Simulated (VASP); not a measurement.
Cu₃Au (L1_2) is relaxed at rising pressure, each step from the one before. Symmetry mostly holds the structure type, and other phases were not tried. The mesh follows the cell, and a change of mesh leaves a small step in the series.

Here is the system:

Space group Pm-3m (No. 221); a = b = c = 3.678 Å, α = β = γ = 90.00°

```json
[
 {"atom": "Cu", "site": "3c", "symmetry": "4/mm.m", "x": "0.0000", "y": "0.5000", "z": "0.5000"},
 {"atom": "Au", "site": "1a", "symmetry": "m-3m", "x": "0.0000", "y": "0.0000", "z": "0.0000"}
]
```

Method: LDA (Ceperley-Alder, Perdew-Zunger), VASP's LDA PAW potentials (set 64) (plane waves; VASP). Numerical set-up: 500 eV cut-off, 8×8×8 Γ-centred mesh, first-order Methfessel-Paxton smearing of 0.10 eV, potentials Cu Au.

Unless said otherwise, spin-orbit coupling is left out, though it shifts the bands of the heavy elements here.

| P (GPa) | V (Å³/atom) | H − H(0) (eV/atom) | space group | gap on the mesh (eV) | k-mesh |
|---|---|---|---|---|---|
| 0 | 12.43 | 0.000 | Pm-3m | 0.00 | 8×8×8 |
| 10 | 11.86 | 0.750 | Pm-3m | 0.00 | 9×9×9 |
| 20 | 11.42 | 1.477 | Pm-3m | 0.00 | 9×9×9 |
| 30 | 11.05 | 2.178 | Pm-3m | 0.00 | 9×9×9 |
| 45 | 10.60 | 3.191 | Pm-3m | 0.00 | 9×9×9 |

Pressures at which the relaxation failed are left out.

The compound is Cu3Au in the L1_2 structure.
